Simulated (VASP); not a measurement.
Input:

```
CELL_PARAMETERS angstrom
     -2.07297     2.07297     2.07297
      2.07297    -2.07297     2.07297
      2.07297     2.07297    -2.07297
ATOMIC_POSITIONS crystal
  K  0.00000 0.00000 0.00000
```

Method: PBE GGA, VASP's PBE PAW potentials (set 64) (plane waves; VASP). Numerical set-up: 500 eV cut-off, 12×12×12 Γ-centred mesh, first-order Methfessel-Paxton smearing of 0.10 eV, potentials K_sv.

Energy and stress use the plane-wave basis of the starting cell.

Task: The ions, cell shape and volume at an external pressure of 20.0 GPa are relaxed. Give the cell that the relaxation ends in.

Result: 
```
CELL_PARAMETERS angstrom
     -1.90085     1.90085     1.90085
      1.90085    -1.90085     1.90085
      1.90085     1.90085    -1.90085
ATOMIC_POSITIONS crystal
  K  0.00000 0.00000 0.00000
```
Space group Im-3m (229), at a tolerance of 0.03 Å.

Task: How do energy and volume change from the first to the last step?

Result: The energy (σ→0) changes by +735.1 meV/atom and the volume by -22.9 %, in 3 ionic steps.

The crystal is elemental K in the bcc structure, which isn't its stable phase at this pressure: potassium turns from bcc to fcc at a lower one. This run relaxes it under an external pressure of 20 GPa. Symmetry was kept, so distortions that lower it aren't found.
